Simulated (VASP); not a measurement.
Input of a VASP 6.6.1 run:

The input INCAR:

```
PREC = Accurate
ENCUT = 520
EDIFF = 1E-6
ISMEAR = -1
SIGMA = 0.05
LREAL = False
LASPH = True
NELM = 100
ALGO = Fast
ISIF = 2
LWAVE = False
LCHARG = False
GGA = PE
NBANDS = 48
```

File KPOINTS:

```
regular mesh
0
Gamma
  4 4 1
```

File POSCAR:

```
Al6Si4SnTe2Au
1.0
    1.9791280000      3.7945950000      0.0825590000
   -2.1303540000      3.8819050000      0.1098760000
   -0.0594060000     -2.1122140000     16.8096530000
Au Te Si Al Sn
1 2 4 6 1
Direct
    0.0176191212      0.0104361383      0.0064105846
    0.5069604396      0.4298650311      0.3083512196
    0.5709119737      0.5791658604      0.6999388179
    0.1505215606      0.0861093237      0.4002641662
    0.8410924485      0.8640845246      0.6021393837
    0.7751643887      0.7456410018      0.2085354262
    0.2107797123      0.2593299191      0.7912752930
    0.6826571417      0.6837146551      0.0351246202
    0.2180003965      0.3244486628      0.9290001396
    0.8103252069      0.8332184856      0.4487925864
    0.1776692932      0.1950886928      0.5565817590
    0.0937583834      0.0456575695      0.1693272747
    0.9472469302      0.9053759846      0.8564719420
    0.3651736183      0.3821875236      0.0953878938
```

Potentials or basis: VASP PAW PBE potentials, release 64 (Au, Te, Si, Al, Sn_d).

Launch:

```console
$ cat potpaw_PBE.64/Au/POTCAR potpaw_PBE.64/Te/POTCAR potpaw_PBE.64/Si/POTCAR potpaw_PBE.64/Al/POTCAR potpaw_PBE.64/Sn_d/POTCAR > POTCAR
$ mpirun -np 1 vasp_std > vasp.out
```

Problem. Predict the pressure.

Solution. 10.7 GPa.

Problem. Estimate the largest force.

Solution. 2.164 eV/Å.

Forces in eV/Å, atoms in the order of the input:
```
Au  -0.689 -1.052 -1.761
Te  -0.085 -0.429  0.545
Te  -0.089 -0.498 -0.262
Si  -0.380  0.220  0.282
Si   0.385  0.814 -0.051
Si   0.035 -0.269  0.205
Si   0.468  0.103 -0.517
Al  -0.061  0.401 -0.489
Al   0.838  0.328  0.156
Al   0.677 -0.092  0.507
Al  -0.542 -0.692 -0.594
Al  -0.475  0.301  1.131
Al  -0.927  0.519 -1.021
Sn   0.845  0.347  1.869
```

Caveat: the k mesh is coarse (spacing up to 0.44 Å⁻¹), so the values aren't converged. The run has no spin-orbit coupling, so splittings on Au, Te are missing.

Time and hardware: the PBE single point behind this (14 atoms in its input) took 2.4 min of wall time on one MPI rank of AMD EPYC 9R45 (Zen 5). The host was shared, so the time is rough.
